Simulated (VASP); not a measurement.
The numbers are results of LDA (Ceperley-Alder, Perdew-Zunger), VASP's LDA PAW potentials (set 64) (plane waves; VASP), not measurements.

VASP input:

KPOINTS:
```
Automatic mesh
0
G
 4 4 4
```

**INCAR**
```
# general
SYSTEM    =  CsPbCl3
PREC      =  Accurate
ENCUT     =  400
LREAL     =  F   # projection in real space or not
LASPH     =  T

# electronic loop
EDIFF     =  1E-8
NELM      =  100
ALGO      =  Normal
LMAXMIX   =  4   # l cut-off of mixed one-centre charges

# smearing
ISMEAR    =  0   # Gaussian
SIGMA     =  0.01   # width (eV)

# output
LWAVE     =  F
LCHARG    =  F

# other
LEPSILON  =  T
```

**POSCAR**
```
CsPbCl3
5.5267330
  1.0000000865   0.0000000000   0.0000000000
  0.0000000000   1.0000000865   0.0000000000
  0.0000000000   0.0000000000   1.0000000865
Cs Pb Cl
1 1 3
Direct
  0.0000000000   0.0000000000   0.0000000000
  0.5000000000   0.5000000000   0.5000000000
  0.0000000000   0.5000000000   0.5000000000
  0.5000000000   0.0000000000   0.5000000000
  0.5000000000   0.5000000000   0.0000000000
```

POTCAR, in this order: Cs_sv Pb_d Cl (LDA.64 set). Program: vasp_std.

Output

File OSZICAR:
```
...
RMM:   1    -0.207284611356E+01   -0.20728E+01   -0.11495E+01   908   0.553E+00
RMM:   2    -0.221252861906E+01   -0.13968E+00   -0.93565E-02   849   0.132E+00
RMM:   3    -0.221711925538E+01   -0.45906E-02   -0.55573E-03   867   0.418E-01
RMM:   4    -0.221841182917E+01   -0.12926E-02   -0.20138E-03   883   0.158E-01
RMM:   5    -0.221853844160E+01   -0.12661E-03   -0.93806E-04   892   0.709E-02
RMM:   6    -0.221855525939E+01   -0.16818E-04   -0.11034E-04   885   0.347E-02
RMM:   7    -0.221855519189E+01    0.67495E-07   -0.46946E-05   879   0.196E-02
RMM:   8    -0.221855533867E+01   -0.14678E-06   -0.33873E-06   838   0.626E-03
RMM:   9    -0.221855533359E+01    0.50828E-08   -0.25503E-06   791   0.379E-03
RMM:  10    -0.221855534676E+01   -0.13167E-07   -0.11546E-05   765   0.274E-03
RMM:  11    -0.221855534538E+01    0.13786E-08   -0.19008E-06   750   0.205E-03
RMM:  12    -0.221855536373E+01   -0.18350E-07    0.12835E-06   742   0.184E-03
RMM:  13    -0.221855536127E+01    0.24623E-08   -0.12782E-06   766   0.177E-03
RMM:  14    -0.221855536577E+01   -0.45031E-08    0.35561E-07   765   0.173E-03
RMM:  15    -0.221855536810E+01   -0.23283E-08   -0.33916E-06   752   0.172E-03
 Linear response to external field (no local field effect), progress :
  Direction:   3
       N       E                     dE             d eps       ncg     rms          rms(c)
RMM:   1    -0.112791511806E+01   -0.11279E+01   -0.47493E+00   915   0.498E+00
RMM:   2    -0.118850750929E+01   -0.60592E-01   -0.70213E-02   847   0.121E+00
RMM:   3    -0.119002186140E+01   -0.15144E-02   -0.55088E-03   854   0.334E-01
RMM:   4    -0.119010660212E+01   -0.84741E-04   -0.55994E-04   871   0.132E-01
RMM:   5    -0.119012110536E+01   -0.14503E-04   -0.13207E-04   876   0.566E-02
RMM:   6    -0.119012397925E+01   -0.28739E-05   -0.55165E-05   866   0.284E-02
RMM:   7    -0.119012493360E+01   -0.95435E-06   -0.75381E-06   856   0.127E-02
RMM:   8    -0.119012517934E+01   -0.24574E-06   -0.45200E-06   817   0.685E-03
RMM:   9    -0.119012528372E+01   -0.10438E-06   -0.41818E-06   779   0.414E-03
RMM:  10    -0.119012529847E+01   -0.14751E-07   -0.31536E-06   730   0.243E-03
RMM:  11    -0.119012530798E+01   -0.95112E-08   -0.38282E-06   742   0.193E-03
RMM:  12    -0.119012530901E+01   -0.10256E-08   -0.49823E-06   752   0.165E-03
RMM:  13    -0.119012530746E+01    0.15431E-08   -0.40628E-06   748   0.159E-03
RMM:  14    -0.119012530895E+01   -0.14846E-08   -0.53437E-06   746   0.155E-03
RMM:  15    -0.119012530617E+01    0.27765E-08   -0.60091E-06   731   0.154E-03
 Linear response to external field, progress :
  Direction:   1
       N       E                     dE             d eps       ncg     rms          rms(c)
RMM:   1    -0.223515544986E+01   -0.22352E+01   -0.12572E+01  1646   0.553E+00
RMM:   2    -0.235438279137E+01   -0.11923E+00   -0.10099E-01  1517   0.131E+00    0.261E+00
RMM:   3    -0.219102317360E+01    0.16336E+00   -0.26068E-01  1393   0.245E+00    0.130E+00
RMM:   4    -0.221707626187E+01   -0.26053E-01   -0.24667E-01  1555   0.217E+00    0.368E-01
RMM:   5    -0.223365322720E+01   -0.16577E-01   -0.11581E-02  1540   0.644E-01    0.103E-01
RMM:   6    -0.224225681570E+01   -0.86036E-02   -0.13847E-03  1566   0.262E-01    0.357E-02
RMM:   7    -0.224356554145E+01   -0.13087E-02   -0.39444E-04  1568   0.115E-01    0.161E-02
RMM:   8    -0.224351991216E+01    0.45629E-04   -0.97761E-05  1566   0.560E-02    0.712E-03
RMM:   9    -0.224346873889E+01    0.51173E-04   -0.26987E-05  1593   0.243E-02    0.305E-03
RMM:  10    -0.224344859155E+01    0.20147E-04   -0.85264E-06  1634   0.991E-03    0.924E-04
RMM:  11    -0.224342718082E+01    0.21411E-04   -0.61232E-06  1696   0.448E-03    0.525E-04
RMM:  12    -0.224342150544E+01    0.56754E-05   -0.60708E-07  1658   0.235E-03    0.169E-04
RMM:  13    -0.224342036080E+01    0.11446E-05   -0.77473E-07  1664   0.157E-03    0.627E-05
RMM:  14    -0.224342058730E+01   -0.22650E-06   -0.51422E-07  1658   0.132E-03    0.140E-05
RMM:  15    -0.224342030851E+01    0.27880E-06   -0.91627E-07  1431   0.120E-03    0.113E-05
RMM:  16    -0.224342023433E+01    0.74179E-07   -0.87979E-07  1382   0.117E-03    0.472E-06
 Linear response to external field, progress :
  Direction:   2
       N       E                     dE             d eps       ncg     rms          rms(c)
RMM:   1    -0.223518241942E+01   -0.22352E+01   -0.12573E+01  1646   0.553E+00
RMM:   2    -0.235437790023E+01   -0.11920E+00   -0.10084E-01  1514   0.131E+00    0.261E+00
RMM:   3    -0.219103117195E+01    0.16335E+00   -0.26123E-01  1387   0.245E+00    0.130E+00
RMM:   4    -0.221716783958E+01   -0.26137E-01   -0.25022E-01  1550   0.218E+00    0.369E-01
RMM:   5    -0.223341368873E+01   -0.16246E-01   -0.12084E-02  1539   0.642E-01    0.107E-01
RMM:   6    -0.224224335109E+01   -0.88297E-02   -0.14154E-03  1566   0.268E-01    0.359E-02
RMM:   7    -0.224346752769E+01   -0.12242E-02   -0.37963E-04  1565   0.113E-01    0.150E-02
RMM:   8    -0.224349602539E+01   -0.28498E-04   -0.73808E-05  1564   0.543E-02    0.698E-03
RMM:   9    -0.224339631218E+01    0.99713E-04   -0.76561E-05  1612   0.252E-02    0.283E-03
RMM:  10    -0.224341898256E+01   -0.22670E-04    0.61451E-06  1577   0.943E-03    0.846E-04
RMM:  11    -0.224339501821E+01    0.23964E-04   -0.22603E-06  1649   0.443E-03    0.512E-04
RMM:  12    -0.224338932723E+01    0.56910E-05    0.41396E-07  1700   0.239E-03    0.114E-04
RMM:  13    -0.224338986890E+01   -0.54168E-06   -0.30176E-08  1578   0.152E-03    0.110E-04
RMM:  14    -0.224339011512E+01   -0.24622E-06   -0.16039E-06  1641   0.128E-03    0.395E-05
RMM:  15    -0.224338982659E+01    0.28853E-06    0.86707E-07  1473   0.115E-03    0.116E-05
RMM:  16    -0.224338972493E+01    0.10166E-06    0.20541E-06  1408   0.112E-03    0.820E-06
 Linear response to external field, progress :
  Direction:   3
       N       E                     dE             d eps       ncg     rms          rms(c)
RMM:   1    -0.223540561022E+01   -0.22354E+01   -0.12575E+01  1645   0.552E+00
RMM:   2    -0.235437686458E+01   -0.11897E+00   -0.10127E-01  1515   0.132E+00    0.261E+00
RMM:   3    -0.219129014956E+01    0.16309E+00   -0.26157E-01  1388   0.245E+00    0.131E+00
RMM:   4    -0.221742895499E+01   -0.26139E-01   -0.25013E-01  1554   0.218E+00    0.369E-01
RMM:   5    -0.223363820369E+01   -0.16209E-01   -0.11917E-02  1537   0.640E-01    0.106E-01
RMM:   6    -0.224245381296E+01   -0.88156E-02   -0.13967E-03  1564   0.264E-01    0.355E-02
RMM:   7    -0.224368407499E+01   -0.12303E-02   -0.36412E-04  1566   0.110E-01    0.147E-02
RMM:   8    -0.224371065257E+01   -0.26578E-04   -0.78107E-05  1562   0.531E-02    0.676E-03
RMM:   9    -0.224361049742E+01    0.10016E-03   -0.19622E-05  1599   0.247E-02    0.277E-03
RMM:  10    -0.224363185557E+01   -0.21358E-04   -0.48697E-06  1591   0.997E-03    0.908E-04
RMM:  11    -0.224361266466E+01    0.19191E-04   -0.12371E-06  1671   0.453E-03    0.401E-04
RMM:  12    -0.224360405871E+01    0.86060E-05   -0.26061E-06  1699   0.235E-03    0.130E-04
RMM:  13    -0.224360512046E+01   -0.10617E-05   -0.91733E-07  1555   0.152E-03    0.102E-04
RMM:  14    -0.224360494878E+01    0.17168E-06   -0.19908E-06  1665   0.129E-03    0.459E-05
RMM:  15    -0.224360447234E+01    0.47644E-06   -0.12340E-06  1464   0.116E-03    0.113E-05
RMM:  16    -0.224360440147E+01    0.70875E-07   -0.68716E-07  1401   0.113E-03    0.633E-06
```

### OUTCAR
```
------------------------ aborting loop because EDIFF is reached ----------------------------------------

 HEAD OF MICROSCOPIC STATIC DIELECTRIC TENSOR (INDEPENDENT PARTICLE, excluding Hartree and local field effects)
 ------------------------------------------------------
           6.058457     0.000000    -0.000000
          -0.000000     6.058457     0.000000
          -0.000000    -0.000000     6.058457
 ------------------------------------------------------

 MACROSCOPIC STATIC DIELECTRIC TENSOR (including local field effects in DFT)
 ------------------------------------------------------
           5.594131    -0.000000     0.000000
           0.000000     5.594131    -0.000000
           0.000000     0.000000     5.594131
 ------------------------------------------------------

 PIEZOELECTRIC TENSOR (including local field effects)  for field in x, y, z        (e  Angst)
          XX          YY          ZZ          XY          YZ          ZX
  --------------------------------------------------------------------------------
  x     0.00000     0.00000     0.00000     0.00000     0.00000     0.00000
  y     0.00000     0.00000     0.00000     0.00000     0.00000     0.00000
  z     0.00000     0.00000     0.00000     0.00000     0.00000     0.00000

 PIEZOELECTRIC TENSOR (including local field effects)  for field in x, y, z        (C/m^2)
          XX          YY          ZZ          XY          YZ          ZX
  --------------------------------------------------------------------------------
  x     0.00000     0.00000     0.00000     0.00000     0.00000     0.00000
  y     0.00000     0.00000     0.00000     0.00000     0.00000     0.00000
  z     0.00000     0.00000     0.00000     0.00000     0.00000     0.00000

 BORN EFFECTIVE CHARGES (including local field effects) (in |e|, cummulative output)
 ---------------------------------------------------------------------------------
 ion    1
    1     1.47575    -0.00000    -0.00000
    2     0.00000     1.47575    -0.00000
    3    -0.00000    -0.00000     1.47575
 ion    2
    1     4.07389     0.00000     0.00000
    2    -0.00000     4.07389    -0.00000
    3     0.00000     0.00000     4.07389
 ion    3
    1    -4.84529    -0.00000     0.00000
    2     0.00000    -0.35218     0.00000
    3    -0.00000    -0.00000    -0.35218
 ion    4
    1    -0.35218    -0.00000     0.00000
    2    -0.00000    -4.84529     0.00000
    3    -0.00000    -0.00000    -0.35218
 ion    5
    1    -0.35218     0.00000    -0.00000
    2    -0.00000    -0.35218     0.00000
    3     0.00000     0.00000    -4.84529
```
(Selected blocks of OUTCAR.)

File OUTCAR:
```
 val. band max:        2.1416426939   @ k =   0.5000   0.5000   0.5000

 cond. band min:       3.6500692352   @ k =   0.5000   0.5000   0.5000


 Fermi energy:         2.2310591152

 k-point     1 :       0.0000    0.0000    0.0000
  band No.  band energies     occupation
      1     -19.3732      2.00000
      2     -14.9013      2.00000
      3     -14.9013      2.00000
      4     -14.5844      2.00000
      5     -14.5844      2.00000
      6     -14.5844      2.00000
      7     -13.3634      2.00000
      8     -12.3098      2.00000
      9     -12.3098      2.00000
     10      -6.1965      2.00000
     11      -6.1965      2.00000
     12      -6.1965      2.00000
     13      -4.7161      2.00000
     14      -3.0223      2.00000
     15      -3.0223      2.00000
     16      -3.0223      2.00000
     17      -0.8343      2.00000
     18      -0.8343      2.00000
     19      -0.8343      2.00000
     20      -0.6986      2.00000
     21      -0.6986      2.00000
     22      -0.6986      2.00000
     23       4.8704      0.00000
     24       5.8192      0.00000
     25       5.8192      0.00000
     26       6.8114      0.00000

 k-point     2 :       0.2500    0.0000    0.0000
  band No.  band energies     occupation
      1     -19.3716      2.00000
      2     -14.9011      2.00000
      3     -14.8395      2.00000
      4     -14.5853      2.00000
      5     -14.5853      2.00000
      6     -14.5843      2.00000
      7     -13.2740      2.00000
      8     -12.5137      2.00000
      9     -12.3084      2.00000
     10      -6.1829      2.00000
     11      -6.1806      2.00000
     12      -6.1806      2.00000
     13      -5.4132      2.00000
     14      -2.9882      2.00000
     15      -2.9882      2.00000
     16      -1.8933      2.00000
     17      -0.9088      2.00000
     18      -0.8901      2.00000
     19      -0.8901      2.00000
     20      -0.7654      2.00000
     21      -0.7654      2.00000
     22      -0.5785      2.00000
...
```

The dielectric response may not be converged in the k-mesh; for small gaps it tends to come out too large. Unless said otherwise, spin-orbit coupling is left out, though it shifts the bands of the heavy elements here.

The structure comes from a computed database's CsPbCl3 entry (Pm-3m); how it stands against other phases isn't given here. It was relaxed first, which changed the volume by -8 %.
